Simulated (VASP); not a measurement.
These are PBEsol GGA, VASP's PBE PAW potentials (set 64) (plane waves; VASP 6.6.1) values and carry that method's errors.

The input files of a VASP run:

File KPOINTS:
```
K-points
0
G
12 12 12
0 0 0
```

INCAR:
```
# general
SYSTEM  = TaSi2
PREC    = Accurate
ENCUT   = 530
LREAL   = .FALSE.
LASPH   = .TRUE.

# electronic loop
EDIFF   = 1E-7
NELM    = 100
ALGO    = Normal
LMAXMIX = 6

# smearing
ISMEAR  = 1
SIGMA   = 0.1

# functional
GGA     = PS

# ions
IBRION  = 6
NSW     = 1
ISIF    = 3
POTIM   = 0.015
NFREE   = 2

# output
LWAVE   = .FALSE.
LCHARG  = .FALSE.
```

### POSCAR
```
TaSi2
4.6789440
 -0.3482169000   0.3482169000   0.8703390681
  0.3482169000  -0.3482169000   0.8703390681
  0.3482169000   0.3482169000  -0.8703390681
Ta Si
1 2
Cartesian
  0.0000000000   0.0000000000   1.7406781362
  0.0000000000  -0.0000000000   0.5773499140
  0.3482169000   0.3482169000   0.2929891541
```

POTCAR, in this order: Ta_pv Si (PBE.64 set). Program: vasp_std.

Output of the run:

OSZICAR:
```
...
       N       E                     dE             d eps       ncg     rms          rms(c)
DAV:   1    -0.255965253654E+02   -0.38472E-01   -0.11088E+00 14135   0.825E+00    0.107E+00
DAV:   2    -0.255664787210E+02    0.30047E-01   -0.39203E-02 15906   0.156E+00    0.518E-01
DAV:   3    -0.255581200007E+02    0.83587E-02   -0.20576E-02 16377   0.104E+00    0.174E-01
DAV:   4    -0.255580637593E+02    0.56241E-04   -0.13422E-03 14901   0.289E-01    0.958E-02
DAV:   5    -0.255580546253E+02    0.91340E-05   -0.93637E-05 16526   0.787E-02    0.387E-02
DAV:   6    -0.255580532083E+02    0.14170E-05   -0.54157E-06 15111   0.254E-02    0.107E-02
DAV:   7    -0.255580530424E+02    0.16584E-06   -0.96899E-07 16363   0.917E-03    0.345E-03
DAV:   8    -0.255580530208E+02    0.21676E-07   -0.11574E-07  9216   0.346E-03
  13 F= -.25558053E+02 E0= -.25558027E+02  d E =-.795057E-04
       N       E                     dE             d eps       ncg     rms          rms(c)
DAV:   1    -0.255609968578E+02   -0.29438E-02   -0.12769E+00  7340   0.110E+01    0.406E-01
DAV:   2    -0.255627444170E+02   -0.17476E-02   -0.65604E-02  8900   0.249E+00    0.249E-01
DAV:   3    -0.255613219538E+02    0.14225E-02   -0.38137E-03  9581   0.501E-01    0.933E-02
DAV:   4    -0.255621299695E+02   -0.80802E-03   -0.15535E-03  9938   0.315E-01    0.198E-02
DAV:   5    -0.255623729680E+02   -0.24300E-03   -0.10640E-04  8740   0.946E-02    0.601E-03
DAV:   6    -0.255624646822E+02   -0.91714E-04   -0.29169E-06  9680   0.147E-02    0.255E-03
DAV:   7    -0.255625308417E+02   -0.66160E-04   -0.52088E-07  9115   0.512E-03    0.511E-04
DAV:   8    -0.255625444520E+02   -0.13610E-04   -0.63406E-08  6025   0.204E-03    0.205E-04
DAV:   9    -0.255625504938E+02   -0.60418E-05   -0.89293E-09  5155   0.802E-04    0.618E-05
DAV:  10    -0.255625514776E+02   -0.98374E-06   -0.17019E-09  4795   0.353E-04    0.305E-05
DAV:  11    -0.255625519434E+02   -0.46581E-06   -0.34872E-10  4585   0.163E-04    0.143E-05
DAV:  12    -0.255625519988E+02   -0.55393E-07   -0.81889E-11  4500   0.719E-05
  14 F= -.25562552E+02 E0= -.25562455E+02  d E =-.290742E-03
       N       E                     dE             d eps       ncg     rms          rms(c)
DAV:   1    -0.255479780395E+02    0.14574E-01   -0.26554E+00  7280   0.163E+01    0.231E-01
DAV:   2    -0.255626547492E+02   -0.14677E-01   -0.16484E-01  7695   0.397E+00    0.109E-01
DAV:   3    -0.255626103823E+02    0.44367E-04   -0.12572E-03  9474   0.312E-01    0.632E-02
DAV:   4    -0.255625540370E+02    0.56345E-04   -0.17342E-04  8570   0.102E-01    0.110E-02
DAV:   5    -0.255625521980E+02    0.18390E-05   -0.17200E-05  9450   0.374E-02    0.599E-03
DAV:   6    -0.255625520001E+02    0.19787E-06   -0.11240E-06  9288   0.930E-03    0.267E-03
DAV:   7    -0.255625520040E+02   -0.39245E-08   -0.53997E-08  6285   0.233E-03
  15 F= -.25562552E+02 E0= -.25562455E+02  d E =-.290751E-03
       N       E                     dE             d eps       ncg     rms          rms(c)
DAV:   1    -0.255533903917E+02    0.91616E-02   -0.16943E+00  4238   0.133E+01    0.172E-01
DAV:   2    -0.255625189692E+02   -0.91286E-02   -0.10074E-01  4353   0.319E+00    0.762E-02
DAV:   3    -0.255624409319E+02    0.78037E-04   -0.89101E-04  5650   0.270E-01    0.417E-02
DAV:   4    -0.255624036066E+02    0.37325E-04   -0.97386E-05  5118   0.842E-02    0.154E-02
DAV:   5    -0.255623991042E+02    0.45025E-05   -0.18962E-05  5583   0.377E-02    0.487E-03
DAV:   6    -0.255623995625E+02   -0.45829E-06   -0.15599E-06  5218   0.112E-02    0.162E-03
DAV:   7    -0.255623996750E+02   -0.11252E-06   -0.16634E-07  3895   0.327E-03    0.558E-04
DAV:   8    -0.255623997471E+02   -0.72112E-07   -0.28627E-08  3004   0.140E-03
  16 F= -.25562400E+02 E0= -.25562309E+02  d E =-.273320E-03
       N       E                     dE             d eps       ncg     rms          rms(c)
DAV:   1    -0.255444892146E+02    0.17910E-01   -0.34978E+00  4238   0.189E+01    0.311E-01
DAV:   2    -0.255626770144E+02   -0.18188E-01   -0.21067E-01  4358   0.455E+00    0.123E-01
DAV:   3    -0.255624567898E+02    0.22022E-03   -0.22572E-03  5573   0.438E-01    0.646E-02
DAV:   4    -0.255624061135E+02    0.50676E-04   -0.19728E-04  5109   0.103E-01    0.264E-02
DAV:   5    -0.255623999928E+02    0.61207E-05   -0.20772E-05  5568   0.361E-02    0.839E-03
DAV:   6    -0.255623997918E+02    0.20097E-06   -0.87329E-07  5128   0.810E-03    0.264E-03
DAV:   7    -0.255623997684E+02    0.23382E-07   -0.22252E-07  4665   0.325E-03
  17 F= -.25562400E+02 E0= -.25562309E+02  d E =-.273337E-03
       N       E                     dE             d eps       ncg     rms          rms(c)
DAV:   1    -0.255584528646E+02    0.39469E-02   -0.92447E-01 12376   0.963E+00    0.174E-01
DAV:   2    -0.255631893287E+02   -0.47365E-02   -0.55453E-02 13076   0.237E+00    0.703E-02
DAV:   3    -0.255631109704E+02    0.78358E-04   -0.60357E-04 16525   0.226E-01    0.359E-02
DAV:   4    -0.255630971799E+02    0.13790E-04   -0.60063E-05 14619   0.559E-02    0.148E-02
DAV:   5    -0.255630960177E+02    0.11622E-05   -0.57573E-06 16326   0.188E-02    0.560E-03
DAV:   6    -0.255630959525E+02    0.65198E-07   -0.27096E-07 15104   0.457E-03
  18 F= -.25563096E+02 E0= -.25562996E+02  d E =-.299763E-03
       N       E                     dE             d eps       ncg     rms          rms(c)
DAV:   1    -0.255633853337E+02   -0.28932E-03   -0.11815E-01 13376   0.185E+00    0.169E-01
DAV:   2    -0.255631928353E+02    0.19250E-03   -0.31797E-03 16341   0.427E-01    0.745E-02
DAV:   3    -0.255630942646E+02    0.98571E-04   -0.41416E-04 15204   0.145E-01    0.203E-02
DAV:   4    -0.255630962732E+02   -0.20085E-05   -0.31076E-05 15831   0.450E-02    0.153E-02
DAV:   5    -0.255630960350E+02    0.23816E-06   -0.10026E-06 16162   0.939E-03    0.244E-03
DAV:   6    -0.255630959450E+02    0.89997E-07   -0.33804E-07 14099   0.426E-03
  19 F= -.25563096E+02 E0= -.25562996E+02  d E =-.299793E-03
       N       E                     dE             d eps       ncg     rms          rms(c)
DAV:   1    -0.255637022501E+02   -0.60622E-03   -0.11244E-01  4318   0.202E+00    0.131E-01
DAV:   2    -0.255633956043E+02    0.30665E-03   -0.35729E-03  5728   0.452E-01    0.633E-02
DAV:   3    -0.255629987687E+02    0.39684E-03   -0.12502E-04  5008   0.861E-02    0.284E-02
DAV:   4    -0.255627166622E+02    0.28211E-03   -0.39379E-05  5594   0.442E-02    0.773E-03
DAV:   5    -0.255626106816E+02    0.10598E-03   -0.66738E-06  5478   0.181E-02    0.237E-03
DAV:   6    -0.255625689261E+02    0.41756E-04   -0.80099E-07  5481   0.644E-03    0.971E-04
DAV:   7    -0.255625556411E+02    0.13285E-04   -0.11323E-07  3554   0.238E-03    0.417E-04
DAV:   8    -0.255625490189E+02    0.66222E-05   -0.19202E-08  2814   0.107E-03    0.132E-04
DAV:   9    -0.255625473454E+02    0.16735E-05   -0.41998E-09  2654   0.520E-04    0.593E-05
DAV:  10    -0.255625471478E+02    0.19760E-06   -0.74191E-10  2559   0.229E-04    0.138E-05
DAV:  11    -0.255625470763E+02    0.71546E-07   -0.16418E-10  2519   0.104E-04
  20 F= -.25562547E+02 E0= -.25562307E+02  d E =-.720593E-03
       N       E                     dE             d eps       ncg     rms          rms(c)
DAV:   1    -0.255629938267E+02   -0.44668E-03   -0.23965E-01  4283   0.295E+00    0.229E-01
DAV:   2    -0.255629826393E+02    0.11187E-04   -0.88029E-03  5713   0.713E-01    0.980E-02
DAV:   3    -0.255629215989E+02    0.61040E-04   -0.33218E-04  5048   0.137E-01    0.456E-02
DAV:   4    -0.255629196634E+02    0.19355E-05   -0.40668E-05  5498   0.478E-02    0.182E-02
DAV:   5    -0.255629194485E+02    0.21499E-06   -0.25766E-06  5288   0.125E-02    0.524E-03
DAV:   6    -0.255629192688E+02    0.17967E-06   -0.49433E-07  5273   0.480E-03    0.150E-03
DAV:   7    -0.255629192475E+02    0.21290E-07   -0.60903E-08  3174   0.169E-03
  21 F= -.25562919E+02 E0= -.25562935E+02  d E =0.482389E-04
```

File OUTCAR:
```
------------------------ aborting loop because EDIFF is reached ----------------------------------------
  FORCE on cell =-STRESS in cart. coord.  units (eV):
  Direction    XX          YY          ZZ          XY          YZ          ZX
  --------------------------------------------------------------------------------------
  Total       -0.0409824     -0.0409824      0.1011790      0.0000000      0.0000000      0.0000000
  in kB       -1.5185053     -1.5185053      3.7489457      0.0000000      0.0000000      0.0000000
  external PRESSURE =       0.2373117 kB  Pullay stress =       0.0000000 kB
  volume of cell :       43.24
      direct lattice vectors                 reciprocal lattice vectors
    -1.629287375  1.629287375  4.072267761     0.000000000  0.306882633  0.122781710
     1.629287375 -1.629287375  4.072267761     0.306882633  0.000000000  0.122781710
     1.629287375  1.629287375 -4.072267761     0.306882633  0.306882633  0.000000000
 POSITION                                       TOTAL-FORCE (eV/Angst)
 -----------------------------------------------------------------------------------
      0.00000      0.00000      0.00000        -0.000000     -0.000000     -0.098623
      0.00000      0.00000      2.68639         0.000000      0.000000      0.138224
      0.00000      0.00000      5.44315         0.000000      0.000000     -0.039601
 -----------------------------------------------------------------------------------
    total drift:                               -0.000000     -0.000000     -0.000012
  FREE ENERGIE OF THE ION-ELECTRON SYSTEM (eV)
  ---------------------------------------------------
  free  energy   TOTEN  =       -25.5629192475 eV

  energy  without entropy=      -25.5629674864  energy(sigma->0) =      -25.56293533

   1 f  =   10.829302 THz    68.042509 2PiTHz  361.226622 cm-1    44.786373 meV
             X         Y         Z           dx          dy          dz
      0.000000  0.000000  0.000000     0.000000    0.000000   -0.000000
      0.000000  0.000000  2.701388     0.000000    0.000000    0.707107
      0.000000  0.000000  5.443148     0.000000   -0.000000   -0.707107

   2 f  =    8.593341 THz    53.993556 2PiTHz  286.643010 cm-1    35.539188 meV
             X         Y         Z           dx          dy          dz
      0.000000  0.000000  0.000000     0.000000   -0.000000    0.486715
      0.000000  0.000000  2.701388     0.000000   -0.000000   -0.617701
      0.000000  0.000000  5.443148     0.000000    0.000000   -0.617701

   3 f  =    8.195147 THz    51.491629 2PiTHz  273.360691 cm-1    33.892391 meV
             X         Y         Z           dx          dy          dz
      0.000000  0.000000  0.000000     0.000000    0.000000   -0.000000
      0.000000  0.000000  2.701388     0.666813   -0.235287    0.000000
      0.000000  0.000000  5.443148    -0.666813    0.235287    0.000000

   4 f  =    8.195147 THz    51.491629 2PiTHz  273.360691 cm-1    33.892391 meV
             X         Y         Z           dx          dy          dz
      0.000000  0.000000  0.000000     0.000000   -0.000000   -0.000000
      0.000000  0.000000  2.701388     0.235287    0.666813    0.000000
      0.000000  0.000000  5.443148    -0.235287   -0.666813    0.000000

   5 f  =    8.131705 THz    51.093009 2PiTHz  271.244479 cm-1    33.630014 meV
             X         Y         Z           dx          dy          dz
      0.000000  0.000000  0.000000    -0.479257   -0.084059    0.000000
      0.000000  0.000000  2.701388     0.608468    0.106722   -0.000000
      0.000000  0.000000  5.443148     0.608468    0.106722    0.000000

   6 f  =    8.131705 THz    51.093009 2PiTHz  271.244479 cm-1    33.630014 meV
             X         Y         Z           dx          dy          dz
      0.000000  0.000000  0.000000     0.084059   -0.479257   -0.000000
      0.000000  0.000000  2.701388    -0.106722    0.608468    0.000000
      0.000000  0.000000  5.443148    -0.106722    0.608468    0.000000

   7 f/i=    0.000056 THz     0.000353 2PiTHz    0.001875 cm-1     0.000232 meV
             X         Y         Z           dx          dy          dz
      0.000000  0.000000  0.000000     0.000000   -0.000000   -0.873561
      0.000000  0.000000  2.701388     0.000000   -0.000000   -0.344160
      0.000000  0.000000  5.443148     0.000000   -0.000000   -0.344160

   8 f/i=    0.001275 THz     0.008008 2PiTHz    0.042514 cm-1     0.005271 meV
             X         Y         Z           dx          dy          dz
      0.000000  0.000000  0.000000     0.862215   -0.140827    0.000000
      0.000000  0.000000  2.701388     0.339559   -0.055461   -0.000000
      0.000000  0.000000  5.443148     0.339559   -0.055461    0.000000

   9 f/i=    0.001275 THz     0.008008 2PiTHz    0.042514 cm-1     0.005271 meV
             X         Y         Z           dx          dy          dz
      0.000000  0.000000  0.000000     0.140827    0.862215   -0.000000
      0.000000  0.000000  2.701388     0.055461    0.339559    0.000000
      0.000000  0.000000  5.443148     0.055461    0.339559    0.000000

 ELASTIC MODULI CONTR FROM IONIC RELAXATION (kBar)
 Direction    XX          YY          ZZ          XY          YZ          ZX
 --------------------------------------------------------------------------------
 XX         -87.1547    -87.1547     44.3141      0.0000      0.0000      0.0000
 YY         -87.1547    -87.1547     44.3141      0.0000      0.0000      0.0000
 ZZ          44.3141     44.3141    -22.5316      0.0000     -0.0000     -0.0000
 XY           0.0000      0.0000      0.0000      0.0000      0.0000      0.0000
 YZ           0.0000      0.0000     -0.0000      0.0000    -53.2807      0.0000
 ZX           0.0000      0.0000     -0.0000      0.0000      0.0000    -53.2807
 --------------------------------------------------------------------------------

 TOTAL ELASTIC MODULI (kBar)
 Direction    XX          YY          ZZ          XY          YZ          ZX
 --------------------------------------------------------------------------------
 XX        2728.6891   1659.6555   1119.6765      0.0000      0.0000      0.0000
 YY        1659.6555   2728.6891   1119.6765      0.0000      0.0000      0.0000
 ZZ        1119.6765   1119.6765   4291.3711      0.0000     -0.0000     -0.0000
 XY           0.0000      0.0000      0.0000   2014.4455      0.0000      0.0000
 YZ           0.0000      0.0000     -0.0000      0.0000   1864.9015      0.0000
 ZX           0.0000      0.0000     -0.0000      0.0000      0.0000   1864.9014
 --------------------------------------------------------------------------------
```
(Selected blocks of OUTCAR.)

Finite-difference elastic constants of metals are sensitive to mesh and smearing; shear constants can be off by tens of GPa.

The structure was generated: TaSi2 was put into the MoSi2 type (I4/mmm), which need not be its known phase. It was relaxed first. The electron count is odd and the run is not spin-polarised, which forces a metal.
